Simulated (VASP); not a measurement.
# SnO in VASP: further runs

Runs on SnO. Level: PBE+D3(BJ). Tasks: single point.

Everything below comes from runs of VASP 6.6.1. Logs are shortened: lines on timing, memory, paths and dates and some standing lists are left out, and cuts for length are marked.

### 1 The cell of the first run

The cell holds a disordered packing, 18 atoms: a = 7.073 Å, b = 7.231 Å, c = 7.179 Å, α = 88.46°, β = 91.36°, γ = 86.08°.

### 2 Single point, PBE+D3(BJ)

Contents of INCAR:

```
PREC = Accurate
ENCUT = 520
EDIFF = 1E-6
ISMEAR = -1
SIGMA = 0.1241
LREAL = Auto
LASPH = T
NELM = 60
ALGO = Normal
ISIF = 2
LWAVE = F
LCHARG = F
GGA = PE
IVDW = 12
ISYM = 0
NBANDS = 105
```

Contents of KPOINTS:

```
Automatic mesh
0
Gamma
  1 1 1
  0.25 0.25 0.25
```

Contents of POSCAR:

```
SnO
1.0
    7.0683230000      0.2449290000     -0.0865600000
    0.2449290000      7.2262760000      0.0985570000
   -0.0865600000      0.0985570000      7.1778850000
Sn O
9 9
Direct
    0.3259176899      0.4444419017      0.8417307570
    0.9537310351      0.9384268042      0.8384236342
    0.3438849788      0.4268904928      0.3545975782
    0.0666649984      0.8775328481      0.3991218189
    0.9389168758      0.3533895944      0.1378824858
    0.5355446513      0.0249544061      0.1677522437
    0.7137327457      0.6713173457      0.1697974658
    0.4593522747      0.9585368526      0.6236335656
    0.8725250278      0.5089835952      0.5919658604
    0.8972194319      0.0650206639      0.2416842945
    0.1753398823      0.9731637356      0.6433681122
    0.5083507715      0.5567093726      0.9909856785
    0.0403544213      0.4117564355      0.4156212589
    0.2302894664      0.2621273780      0.0844146107
    0.5082134476      0.0838154459      0.8901066759
    0.8892531973      0.7906227284      0.6043006195
    0.9321886119      0.5939358314      0.9048442142
    0.3210154427      0.7336658987      0.4374294359
```

Potentials or basis: VASP PAW PBE potentials, release 64 (Sn_d, O).

On the command line:

```bash
$ cat potpaw_PBE.64/Sn_d/POTCAR potpaw_PBE.64/O/POTCAR > POTCAR
$ mpirun -np 1 vasp_std > vasp.out
```

OUTCAR:

```text
PREC = Accurate
   ENCUT = 520
   EDIFF = 1E-6
   ISMEAR = -1
   LREAL = Auto
   LASPH = T
   NELM = 60
   ISIF = 2
   GGA = PE
   IVDW = 12
   ISYM = 0
 IVDW          = 12

 ion  position               nearest neighbor table
   1  0.326  0.444  0.842-  12 1.90  14 2.30  15 2.84   3 3.51   5 3.59   9 3.63   3 3.68
   2  0.954  0.938  0.838-  16 2.07  11 2.15  17 2.54   4 3.31   7 3.56   9 3.69   5 3.74
   3  0.344  0.427  0.355-  13 2.21  18 2.31  14 2.45   5 3.31   6 3.44   1 3.51   7 3.52   1 3.68
                             4 3.71
   4  0.067  0.878  0.399-  18 2.02  10 2.05  11 2.05  16 2.07   8 3.27   2 3.31   9 3.36   7 3.41
                             3 3.71
   5  0.939  0.353  0.138-  13 2.16  14 2.17  10 2.24  17 2.38   7 2.72   3 3.31   9 3.51   1 3.59
                             2 3.74
   6  0.536  0.025  0.168-  15 2.03  10 2.64  14 2.71   7 2.77   8 3.36   3 3.44
   7  0.714  0.671  0.170-  12 2.14  17 2.53   5 2.72   6 2.77   9 3.36   4 3.41   3 3.52   2 3.56

   8  0.459  0.959  0.624-  11 2.01  15 2.17  18 2.38   4 3.27   6 3.36
   9  0.873  0.509  0.592-  13 1.87  16 2.05  17 2.38   7 3.36   4 3.36   5 3.51   1 3.63   2 3.69

  10  0.897  0.065  0.242-   4 2.05   5 2.24   6 2.64
  11  0.175  0.973  0.643-   8 2.01   4 2.05   2 2.15
  12  0.508  0.557  0.991-   1 1.90   7 2.14
  13  0.040  0.412  0.416-   9 1.87   5 2.16   3 2.21
  14  0.230  0.262  0.084-   5 2.17   1 2.30   3 2.45   6 2.71
  15  0.508  0.084  0.890-   6 2.03   8 2.17   1 2.84
  16  0.889  0.791  0.604-   9 2.05   4 2.07   2 2.07
  17  0.932  0.594  0.905-   5 2.38   9 2.38   7 2.53   2 2.54
  18  0.321  0.734  0.437-   4 2.02   3 2.31   8 2.38

IMPORTANT INFORMATION: All symmetrisations will be switched off!
NOSYMM: (Re-)initialisation of all symmetry stuff for point group C_1.

----------------------------------------------------------------------------------------

                                     Primitive cell

  volume of cell :     366.0719

  direct lattice vectors                    reciprocal lattice vectors
     7.068323000  0.244929000 -0.086560000     0.141665230 -0.004825836  0.001774640
     0.244929000  7.226276000  0.098557000    -0.004825836  0.138574177 -0.001960909
    -0.086560000  0.098557000  7.177885000     0.001774640 -0.001960909  0.139365130

  length of vectors
     7.073095000  7.231097325  7.179083450     0.141758511  0.138672046  0.139390222

  position of ions in fractional coordinates (direct lattice)
     0.325917690  0.444441902  0.841730757
     0.953731035  0.938426804  0.838423634
     0.343884979  0.426890493  0.354597578
     0.066664998  0.877532848  0.399121819
     0.938916876  0.353389594  0.137882486
     0.535544651  0.024954406  0.167752244
     0.713732746  0.671317346  0.169797466
     0.459352275  0.958536853  0.623633566
     0.872525028  0.508983595  0.591965860
     0.897219432  0.065020664  0.241684294
     0.175339882  0.973163736  0.643368112
     0.508350771  0.556709373  0.990985679
     0.040354421  0.411756436  0.415621259
     0.230289466  0.262127378  0.084414611
     0.508213448  0.083815446  0.890106676
     0.889253197  0.790622728  0.604300620
     0.932188612  0.593935831  0.904844214
     0.321015443  0.733665899  0.437429436

  ion indices of the primitive-cell ions
   primitive index   ion index
                 1           1
                 2           2
                 3           3
                 4           4
                 5           5
                 6           6
                 7           7
                 8           8
                 9           9
                10          10
                11          11
                12          12
                13          13
                14          14
                15          15
                16          16
                17          17
                18          18

----------------------------------------------------------------------------------------

 KPOINTS: Automatic mesh

Automatic generation of k-mesh.
 Grid dimensions read from file:
 generate k-points for:    1    1    1

 Generating k-lattice:

  Cartesian coordinates                     Fractional coordinates (reciprocal lattice)
     0.141665230 -0.004825836  0.001774640     1.000000000 -0.000000000 -0.000000000
    -0.004825836  0.138574177 -0.001960909    -0.000000000  1.000000000  0.000000000
     0.001774640 -0.001960909  0.139365130    -0.000000000  0.000000000  1.000000000

  Length of vectors
     0.141758511  0.138672046  0.139390222

  Shift w.r.t. Gamma in fractional coordinates (k-lattice)
     0.250000000  0.250000000  0.250000000

 Subroutine IBZKPT returns following result:
 ===========================================

 Found      1 irreducible k-points:

 Following reciprocal coordinates:
            Coordinates               Weight
  0.250000  0.250000  0.250000      2.000000
   k-points           NKPTS =      1   k-points in BZ     NKDIM =      1   number of bands    NBANDS=    105
   number of dos      NEDOS =    301   number of ions     NIONS =     18
   total plane-waves  NPLWV = 157464
   dimension x,y,z NGX =    54 NGY =   54 NGZ =   54
   dimension x,y,z NGXF=   108 NGYF=  108 NGZF=  108
   ions per type =               9   9
   NGX,Y,Z   is equivalent  to a cutoff of  12.69, 12.41, 12.50 a.u.
   NGXF,Y,Z  is equivalent  to a cutoff of  25.38, 24.83, 25.01 a.u.
 SYSTEM =  unknown system
   PREC   = accura    normal or accurate (medium, high low for compatibility)
   ISTART =      0    job   : 0-new  1-cont  2-samecut
   ICHARG =      2    charge: 1-file 2-atom 10-const
   ISPIN  =      1    spin polarized calculation?
   LNONCOLLINEAR =      F non collinear calculations
   LSORBIT =      F    spin-orbit coupling
   LASPH  =      T    aspherical Exc in radial PAW
   ENCUT  =  520.0 eV  38.22 Ry    6.18 a.u.  13.15 13.45 13.35*2*pi/ulx,y,z
   NELM   =     60;   NELMIN=  2; NELMDL= -5     # of ELM steps
   EDIFF  = 0.1E-05   stopping-criterion for ELM
   LREAL  =      T    real-space projection
   EDIFFG = 0.1E-04   stopping-criterion for IOM
   NSW    =      0    number of steps for IOM
   IBRION =     -1    ionic relax: 0-MD 1-quasi-New 2-CG
   NFREE  =      0    steps in history (QN), initial steepest desc. (CG)
   ISIF   =      2    stress and relaxation
   ISYM   =      0    0-nonsym 1-usesym 2-fastsym
   POTIM  = 0.5000    time-step for ionic-motion
   TEBEG  =    0.0;   TEEND  =   0.0 temperature during run
   PSTRESS=    0.0 pullay stress
   NELECT =     180.0000    total number of electrons
   NUPDOWN=      -1.0000    fix difference up-down
   EMIN   =  10.00;   EMAX   =-10.00  energy-range for DOS
   EFERMI =   0.00;   METHOD = LEGACY
   ISMEAR =    -1;   SIGMA  =   0.12  broadening in eV -4-tet -1-fermi 0-gaus
   EFERMI_NEDOS =   21; number of points for ismear=-14 and -15
   IALGO  =     38    algorithm
   IMIX   =      4    mixing-type and parameters
     AMIX     =   0.40;   BMIX     =  1.00
     AMIX_MAG =   1.60;   BMIX_MAG =  1.00
  volume/ion in A,a.u.               =      20.34       137.24
  Fermi-wavevector in a.u.,A,eV,Ry     =   1.292142  2.441794 22.716702  1.669631
  Thomas-Fermi vector in A             =   2.423868
   LORBIT       =      0    0 simple, 1 ext, 2 COOP (PROOUT), +10 PAW based schemes
   GGA     = PE    functional components
   LHFCALC =     F    Hartree Fock is set to
   AEXX    =    0.0000 exact exchange contribution
   IVDW    =    12    specifies the selected vdW correction
   LEPSILON=     F    determine dielectric tensor
   LRPA    =     F    only Hartree local field effects (RPA)
 non-spin polarized calculation
  energy-cutoff  :      520.00
  volume of cell :      366.07
 maximum number of plane-waves:      9835
 NGX is ok and might be reduce to    54
   NGX = 27   NGY = 27   NGZ = 27

 number of electron     179.9999982 magnetization

 Free energy of the ion-electron system (eV)
  ---------------------------------------------------
  ext. energy  EPLUGINS =         0.00000000
  ---------------------------------------------------
  free energy    TOTEN  =       -93.64403205 eV

  energy without entropy =      -93.45873948  energy(sigma->0) =      -93.55138577

 E-fermi :   5.5859     XC(G=0):  -9.4238

 val. band max:        5.3395931058   @ k =   0.2500   0.2500   0.2500
 cond. band min:       5.8335465654   @ k =   0.2500   0.2500   0.2500
 fundamental gap:      0.4939534596
 Fermi energy:         5.5859072217

 k-point     1 :       0.2500    0.2500    0.2500
  band No.  band energies     occupation
      1     -17.0495      2.00000
      2     -16.8404      2.00000
      3     -16.7459      2.00000
      4     -16.6227      2.00000
      5     -16.5512      2.00000
      6     -16.4973      2.00000
      7     -16.4456      2.00000
      8     -16.4065      2.00000
      9     -16.3601      2.00000
     10     -16.3508      2.00000
     11     -16.3441      2.00000
     12     -16.3360      2.00000
     13     -16.3235      2.00000
     14     -16.3162      2.00000
     15     -16.3034      2.00000
     16     -16.2949      2.00000
     17     -16.2883      2.00000
     18     -16.2772      2.00000
     19     -16.2687      2.00000
     20     -16.2567      2.00000
     21     -16.2514      2.00000
     22     -16.2377      2.00000
     23     -16.2295      2.00000
     24     -16.2094      2.00000
     25     -16.1956      2.00000
     26     -16.1901      2.00000
     27     -16.1584      2.00000
     28     -16.1437      2.00000
     29     -16.1279      2.00000
     30     -16.1222      2.00000
     31     -16.1067      2.00000
     32     -16.0980      2.00000
     33     -16.0914      2.00000
     34     -16.0855      2.00000
     35     -16.0393      2.00000
     36     -16.0247      2.00000
     37     -16.0160      2.00000
     38     -16.0011      2.00000
     39     -15.9903      2.00000
     40     -15.9764      2.00000
     41     -15.9622      2.00000
     42     -15.9495      2.00000
     43     -15.9252      2.00000
     44     -15.9075      2.00000
     45     -15.8334      2.00000
     46     -14.0663      2.00000
     47     -13.4583      2.00000
     48     -12.9028      2.00000
     49     -12.7233      2.00000
     50     -12.4192      2.00000
     51     -12.2107      2.00000
     52     -12.1678      2.00000
     53     -11.9650      2.00000
     54     -11.8636      2.00000
     55      -3.6499      2.00000
     56      -3.3603      2.00000
     57      -3.0018      2.00000
     58      -2.5776      2.00000
     59      -2.4784      2.00000
     60      -1.9937      2.00000
     61      -1.6062      2.00000
     62      -0.7908      2.00000
     63      -0.5094      2.00000
     64      -0.1275      2.00000
     65       0.0464      2.00000
     66       0.1892      2.00000
     67       0.4125      2.00000
     68       0.6474      2.00000
     69       0.8185      2.00000
     70       0.9614      2.00000
     71       1.1385      2.00000
     72       1.1907      2.00000
     73       1.4038      2.00000
     74       1.6847      2.00000
     75       1.9086      2.00000
     76       2.0016      2.00000
     77       2.0664      2.00000
     78       2.3286      2.00000
     79       2.4049      2.00000
     80       2.5867      2.00000
     81       2.6953      2.00000
     82       2.7936      2.00000
     83       2.9574      2.00000
     84       3.2202      2.00000
     85       3.4102      2.00000
     86       3.5933      2.00000
     87       3.9881      1.99999
     88       4.2185      1.99997
     89       4.4243      1.99983
     90       5.3396      1.75838
     91       5.8335      0.23936
     92       6.5012      0.00125
     93       6.5208      0.00107
     94       6.7739      0.00014
     95       7.1165      0.00001
     96       7.4410      0.00000
     97       7.7213      0.00000
     98       8.0162      0.00000
     99       8.1893      0.00000
    100       8.3764      0.00000
    101       9.0334      0.00000
    102       9.1061      0.00000
 [bands above 102 left out]

------------------------ aborting loop because EDIFF is reached ----------------------------------------

 Edisp (eV)   -3.65282

 E8    (eV) :    -1.5900

  FORCE on cell =-STRESS in cart. coord.  units (eV):
  Direction    XX          YY          ZZ          XY          YZ          ZX
  --------------------------------------------------------------------------------------
  -------------------------------------------------------------------------------------
  Total       9.19010     4.72002     6.48343    -2.20014     3.58826    -2.24865
  in kB      40.22207    20.65797    28.37586    -9.62928    15.70466    -9.84159
  external pressure =       29.75 kB  Pullay stress =        0.00 kB

 VOLUME and BASIS-vectors are now :
 -----------------------------------------------------------------------------
  energy-cutoff  :      520.00
  volume of cell :      366.07
      direct lattice vectors                 reciprocal lattice vectors
     7.068323000  0.244929000 -0.086560000     0.141665230 -0.004825836  0.001774640
     0.244929000  7.226276000  0.098557000    -0.004825836  0.138574177 -0.001960909
    -0.086560000  0.098557000  7.177885000     0.001774640 -0.001960909  0.139365130

 POSITION                                       TOTAL-FORCE (eV/Angst)
 -----------------------------------------------------------------------------------
      2.33969      3.37444      6.05744        -0.854151     -1.669124     -0.725501
      6.89855      7.09756      6.02804        -0.006113     -0.586183      0.701646
      2.50455      3.20400      2.55757         0.522907      0.344052      0.529239
      0.65159      6.39696      2.94557        -0.693870     -0.491931     -1.399733
      6.71119      2.79725      0.94326         0.461716     -2.357626     -0.089654
      3.77699      0.32803      1.16021        -0.151522      1.269716      0.242910
      5.19462      5.04267      1.22317        -0.617302     -0.466719     -0.945409
      3.42764      7.10062      4.53108         1.471011      0.186569      0.034769
      6.24071      3.95011      4.22370        -3.959008      0.382444      4.025485
      6.33684      0.71343      1.66353        -0.426971      1.087965     -0.304088
      1.42202      7.13870      4.69876        -0.732190      1.571001      0.895408
      3.64376      4.24511      7.12405         0.932946      1.085307      1.306303
      0.35011      3.02631      3.02037         3.714288     -0.911986     -2.508391
      1.68466      1.95893      0.61182        -0.813752      1.341991      0.414188
      3.53570      0.81788      6.35335         0.265991      0.083479     -0.788883
      6.42687      5.99062      4.33855        -0.692404      0.113124     -1.148037
      6.65616      4.60944      6.47271         0.772276      0.215801      0.426728
      2.41087      5.42341      3.18434         0.806149     -1.197882     -0.666980
 -----------------------------------------------------------------------------------
    total drift:                                0.004557      0.028466      0.018815

  FREE ENERGIE OF THE ION-ELECTRON SYSTEM (eV)
  ---------------------------------------------------
  free  energy   TOTEN  =       -97.2968567287 eV

  energy  without entropy=      -97.1115641565  energy(sigma->0) =      -97.20421044
```

Run time: 56 s. Hardware: 1 thread of Intel Xeon 6975P-C (Granite Rapids), shared host; peak memory 0.37 GiB.

What came out:

* Free energy: -97.2969 eV
* Pressure: 3.0 GPa
* Largest force: 5.659 eV/Å
* Dispersion energy per atom: -0.203 eV

Forces in eV/Å, atoms in the order of the input:
```
Sn  -0.854 -1.669 -0.726
Sn  -0.006 -0.586  0.702
Sn   0.523  0.344  0.529
Sn  -0.694 -0.492 -1.400
Sn   0.462 -2.358 -0.090
Sn  -0.152  1.270  0.243
Sn  -0.617 -0.467 -0.945
Sn   1.471  0.187  0.035
Sn  -3.959  0.382  4.025
O   -0.427  1.088 -0.304
O   -0.732  1.571  0.895
O    0.933  1.085  1.306
O    3.714 -0.912 -2.508
O   -0.814  1.342  0.414
O    0.266  0.083 -0.789
O   -0.692  0.113 -1.148
O    0.772  0.216  0.427
O    0.806 -1.198 -0.667
```

Levels at points of the mesh, in eV from the Fermi level:
| k point | band 87 | band 88 | band 89 | band 90 | band 91 | band 92 | band 93 | band 94 |
| --- | --- | --- | --- | --- | --- | --- | --- | --- |
| (0.25, 0.25, 0.25) | -1.60 | -1.37 | -1.16 | -0.25 | 0.25 | 0.92 | 0.93 | 1.19 |

Caveat: the k points lie up to 0.89 Å⁻¹ apart, too coarse for converged energies, forces and pressures; the atoms stand as in a frame of molecular dynamics; spin-orbit coupling is left out, which moves the levels of the heavy elements.

### 3 Single point, PBE+D3(BJ)

Contents of INCAR:

```
ALGO     = Normal         # electronic algorithm
EDIFF    = 1E-6           # SCF threshold, eV
ENCUT    = 520            # plane-wave cutoff, eV
GGA      = PE             # functional
ISIF     = 2              # what is computed and relaxed
ISMEAR   = -1             # smearing method
ISYM     = 0            
IVDW     = 12             # dispersion correction
LASPH    = True           # aspherical terms in the spheres
LCHARG   = True           # write CHGCAR
LELF     = True           # ELF
LREAL    = Auto         
LVHAR    = True         
LWAVE    = False          # write WAVECAR
NBANDS   = 105            # bands
NELM     = 80             # most SCF steps
PREC     = Accurate       # precision mode
SIGMA    = 0.1241         # smearing width, eV
```

KPOINTS is that of step 2.

Contents of POSCAR:

```
SnO
1.0
    7.0683230000      0.2449290000     -0.0865600000
    0.2449290000      7.2262760000      0.0985570000
   -0.0865600000      0.0985570000      7.1778850000
Sn O
9 9
Direct
    0.2986846084      0.4591172795      0.8211116392
    0.9526339859      0.9008497792      0.8443963572
    0.3775756694      0.4381182934      0.3370340045
    0.0903072758      0.8870175636      0.3675984232
    0.9207470437      0.3466706686      0.1525555290
    0.4748233886      0.0079386531      0.1628406282
    0.7022297060      0.6573792263      0.1735630592
    0.4649930185      0.9574903035      0.6010280777
    0.8282492930      0.5329856941      0.5863814742
    0.8117316802      0.0815949117      0.1647373487
    0.1199415898      1.0012852667      0.6406965941
    0.4698971236      0.5671382215      1.0550975466
    0.0846423362      0.4988315052      0.4311769141
    0.2118439423      0.3061559343      0.1278751890
    0.5659748210      0.0509013653      0.8714656329
    0.8007983352      0.8176482934      0.5979790901
    0.9874598748      0.5194423538      0.8215208027
    0.3786934078      0.6969576304      0.4448066036
```

Potentials or basis: VASP PAW PBE potentials, release 64 (Sn_d, O).

On the command line:

```bash
$ cat potpaw_PBE.64/Sn_d/POTCAR potpaw_PBE.64/O/POTCAR > POTCAR
$ mpirun -np 1 vasp_std > vasp.out
```

Run time: 54 s. Hardware: 1 thread of Intel Xeon 6975P-C (Granite Rapids), shared host; peak memory 0.38 GiB.

The run converged. Its results:

```
Free energy                : -98.1793 eV
Pressure                   : -1.1 GPa
Largest force              : 2.740 eV/Å
Dispersion energy per atom : -0.203 eV
```

Forces in eV/Å, atoms in the order of the input:
```
Sn   0.002 -0.643  0.307
Sn  -0.879 -0.264  0.194
Sn  -0.601 -1.043  0.794
Sn  -0.702 -0.769  0.394
Sn   1.084 -2.179  0.122
Sn   1.410  1.623 -1.699
Sn   0.323  1.758  0.269
Sn   0.807  0.736  0.849
Sn  -0.063 -0.956 -0.942
O    0.194  1.509  0.484
O    1.106  0.025 -0.535
O   -1.218 -0.207 -0.380
O   -0.952 -0.246 -0.544
O   -0.576 -0.665 -1.272
O   -1.050 -0.679 -0.136
O   -0.264  0.493  0.027
O    0.812 -0.087  1.629
O    0.566  1.595  0.439
```

Stress tensor (GPa, compression positive):
```
-2.93 -0.47  1.49
-0.47  1.52  0.31
 1.49  0.31 -1.81
```

Levels at points of the mesh, in eV from the Fermi level:
```csv
k point,band 88,band 89,band 90,band 91,band 92,band 93
"(0.25, 0.25, 0.25)",-1.23,-0.86,-0.46,0.47,0.80,1.03
```

Caveat: the k points lie up to 0.89 Å⁻¹ apart, too coarse for converged energies, forces and pressures; the atoms stand as in a frame of molecular dynamics; spin-orbit coupling is left out, which moves the levels of the heavy elements.

(Part 1 of 2 ends here.)
